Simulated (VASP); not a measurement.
Output of a VASP run:

File OUTCAR:
```
 ion  position               nearest neighbor table
   1  0.950  0.000  0.618-   5 2.85   6 2.86   6 2.86   2 3.98   2 3.98
   2  0.529  0.500  0.554-   6 2.88   5 2.89   5 2.89   8 2.91   1 3.98   1 3.98
   3  0.029  0.000  0.446-   7 2.88   8 2.89   8 2.89   5 2.91   4 3.98   4 3.98
   4  0.450  0.500  0.382-   8 2.85   7 2.86   7 2.86   3 3.98   3 3.98
   5  0.277  0.000  0.544-   1 2.85   2 2.89   2 2.89   3 2.91
   6  0.745  0.500  0.655-   1 2.86   1 2.86   2 2.88
   7  0.245  0.000  0.345-   4 2.86   4 2.86   3 2.88
   8  0.777  0.500  0.456-   4 2.85   3 2.89   3 2.89   2 2.91
  LATTYP: Found a simple orthorhombic cell.
 ALAT       =     4.6908481088
 B/A-ratio  =     1.4142135445
 C/A-ratio  =     5.2736424641
 Subroutine PRICEL returns:
 Original cell was already a primitive cell.
 Subroutine GETGRP returns: Found  4 space group operations
The static configuration has the point symmetry C_1h.
 The point group associated with its full space group is C_2v.
The dynamic configuration has the point symmetry C_1h.
 Subroutine INISYM returns: Found  4 space group operations
 Subroutine IBZKPT returns following result:
 Found      6 irreducible k-points:

 Following reciprocal coordinates:
            Coordinates               Weight
  0.000000  0.000000  0.000000      1.000000
  0.333333  0.000000  0.000000      2.000000
  0.000000  0.250000  0.000000      2.000000
  0.333333  0.250000  0.000000      4.000000
  0.000000  0.500000  0.000000      1.000000
  0.333333  0.500000  0.000000      2.000000
   k-points           NKPTS =      6   k-points in BZ     NKDIM =      6   number of bands    NBANDS=     43
   number of dos      NEDOS =    301   number of ions     NIONS =      8
   total plane-waves  NPLWV =  96768
   dimension x,y,z NGX =    32 NGY =   24 NGZ =  126
   dimension x,y,z NGXF=    64 NGYF=   48 NGZF=  252
   ions per type =               4   4
   PREC   = normal    normal or accurate (medium, high low for compatibility)
   ISTART =      1    job   : 0-new  1-cont  2-samecut
   ICHARG =      0    charge: 1-file 2-atom 10-const
   ISPIN  =      1    spin polarized calculation?
   LNONCOLLINEAR =      F non collinear calculations
   LSORBIT =      F    spin-orbit coupling
   INIWAV =      1    electr: 0-lowe 1-rand  2-diag
   ENCUT  =  400.0 eV  29.40 Ry    5.42 a.u.  10.82  7.65 40.34*2*pi/ulx,y,z
   NELM   =    100;   NELMIN=  4; NELMDL=  0     # of ELM steps
   EDIFF  = 0.1E-05   stopping-criterion for ELM
   LREAL  =      F    real-space projection
   NLSPLINE    = F    spline interpolate recip. space projectors
   LMAXMIX     =    4 max onsite mixed and CHGCAR
   VOSKOWN=      0    Vosko Wilk Nusair interpolation
   EDIFFG = 0.1E-04   stopping-criterion for IOM
   NSW    =      0    number of steps for IOM
   NBLOCK =      1;   KBLOCK =      1    inner block; outer block
   IBRION =     -1    ionic relax: 0-MD 1-quasi-New 2-CG
   NFREE  =      0    steps in history (QN), initial steepest desc. (CG)
   ISIF   =      2    stress and relaxation
   ISYM   =      2    0-nonsym 1-usesym 2-fastsym
   TEIN   =    0.0    initial temperature
   TEBEG  =    0.0;   TEEND  =   0.0 temperature during run
   SMASS  =  -3.00    Nose mass-parameter (am)
   PSTRESS=    0.0 pullay stress
   NELECT =      72.0000    total number of electrons
   EFERMI =   0.00;   METHOD = LEGACY
   ISMEAR =     0;   SIGMA  =   0.05  broadening in eV -4-tet -1-fermi 0-gaus
   IALGO  =     38    algorithm
   LDIAG  =      T    sub-space diagonalisation (order eigenvalues)
   IMIX   =      4    mixing-type and parameters
     AMIX     =   0.40;   BMIX     =  1.00
     AMIX_MAG =   1.60;   BMIX_MAG =  1.00
     AMIN     =   0.10
   GGA     = PE    functional components
   VOSKOWN =     0    Vosko Wilk Nusair interpolation
   LHFCALC =     F    Hartree Fock is set to
   LHFONE  =     F    Hartree Fock one center treatment
   AEXX    =    0.0000 exact exchange contribution
   IVDW    =     0    specifies the selected vdW correction
   LEPSILON=     F    determine dielectric tensor
   LRPA    =     F    only Hartree local field effects (RPA)
  energy-cutoff  :      400.00
...
```

**OSZICAR**
```
       N       E                     dE             d eps       ncg     rms          rms(c)
DAV:   1    -0.263555468144E+02   -0.26356E+02   -0.41690E-05   665   0.558E-02    0.725E-03
DAV:   2    -0.263555443095E+02    0.25049E-05   -0.10941E-05   548   0.371E-02    0.514E-03
DAV:   3    -0.263555436594E+02    0.65011E-06   -0.19337E-06   380   0.959E-03    0.377E-03
DAV:   4    -0.263555436505E+02    0.89531E-08   -0.82415E-07   279   0.618E-03
   1 F= -.26355544E+02 E0= -.26355544E+02  d E =-.144494E-11
```

**OUTCAR**
```
------------------------ aborting loop because EDIFF is reached ----------------------------------------
  FORCE on cell =-STRESS in cart. coord.  units (eV):
  Direction    XX          YY          ZZ          XY          YZ          ZX
  --------------------------------------------------------------------------------------
  Total       -1.1340018     -1.4389898     -0.0333913      0.0000000      0.0000000      0.0000000
  in kB       -2.3601769     -2.9949426     -0.0694968      0.0000000      0.0000000      0.0000000
  external PRESSURE =      -1.8082054 kB  Pullay stress =       0.0000000 kB
  volume of cell :      769.80
      direct lattice vectors                 reciprocal lattice vectors
     6.633860931  0.000000000  0.000000000     0.150741779  0.000000000  0.000000000
     0.000000000  4.690848109  0.000000000     0.000000000  0.213181066  0.000000000
     0.000000000  0.000000000 24.737855779     0.000000000  0.000000000  0.040423875
 POSITION                                       TOTAL-FORCE (eV/Angst)
 -----------------------------------------------------------------------------------
      6.30146      0.00000     15.29263         0.017560      0.000000      0.004598
      3.50642      2.34542     13.69829        -0.009224      0.000000      0.004902
      0.18949      0.00000     11.03956        -0.009224      0.000000     -0.004902
      2.98453      2.34542      9.44522         0.017560      0.000000     -0.004598
      1.83484      0.00000     13.44569        -0.009925      0.000000      0.002777
      4.94193      2.34542     16.19584         0.001588      0.000000     -0.001695
      1.62500      0.00000      8.54202         0.001588      0.000000      0.001695
      5.15177      2.34542     11.29217        -0.009925      0.000000     -0.002777
 -----------------------------------------------------------------------------------
    total drift:                                0.022871      0.000000     -0.000104
  FREE ENERGIE OF THE ION-ELECTRON SYSTEM (eV)
  ---------------------------------------------------
  free  energy   TOTEN  =       -26.3555436505 eV

  energy  without entropy=      -26.3555436505  energy(sigma->0) =      -26.35554365

 total charge

# of ion       s       p       d       tot
------------------------------------------
    1        0.937   0.560   9.851  11.347
    2        0.872   0.640   9.859  11.371
    3        0.872   0.640   9.859  11.371
    4        0.937   0.560   9.851  11.347
    5        1.144   1.291   0.017   2.452
    6        1.189   1.221   0.015   2.425
    7        1.189   1.221   0.015   2.425
    8        1.144   1.291   0.017   2.452
--------------------------------------------------
tot          8.284   7.424  39.484  55.192
```
(Selected blocks of OUTCAR.)

### POSCAR
```
InSb(110) slab
1
    6.6338609306     0.0000000000     0.0000000000
    0.0000000000     4.6908481088     0.0000000000
    0.0000000000     0.0000000000    24.7378557791
In Sb
4 4
Direct
  0.9498937887   0.0000000000   0.6181875659
  0.5285645177   0.5000000000   0.5537380442
  0.0285645177   0.0000000000   0.4462619558
  0.4498937887   0.5000000000   0.3818124341
  0.2765863624   0.0000000000   0.5435268357
  0.7449553313   0.5000000000   0.6546985626
  0.2449553313   0.0000000000   0.3453014374
  0.7765863624   0.5000000000   0.4564731643
```

Reconstruct the remaining input files.

This is not unique; one that fits is the input of the run itself, PBE GGA, plane waves, VASP's PBE PAW potentials (set 64).

### KPOINTS
```
Automatic mesh
0
Gamma
3 4 1
0 0 0
```

INCAR:
```
SIGMA=0.05
LVHAR=.True.
LASPH=.True.
LCHARG=.False.
LORBIT=11
PREC=Normal
ENCUT=400   ! plane-wave cut-off (eV)
LMAXMIX=4   ! l cut-off of mixed one-centre charges
LREAL=.False.   ! projection in real space or not
ISMEAR=0   ! Gaussian
SYSTEM=InSb(110) slab
IDIPOL=3
LWAVE=.False.
DIPOL=0.5 0.5 0.5
ALGO=Normal
NELMIN=4
GGA=PE
LDIPOL=.True.
EDIFF=1E-6
NELM=100   ! most electronic steps
```

POTCAR, in this order: In_d Sb (PBE.64 set). Program: vasp_std. Read from the step before: WAVECAR.

The cell is a thin slab with vacuum, built from InSb (zinc blende): (110) face.
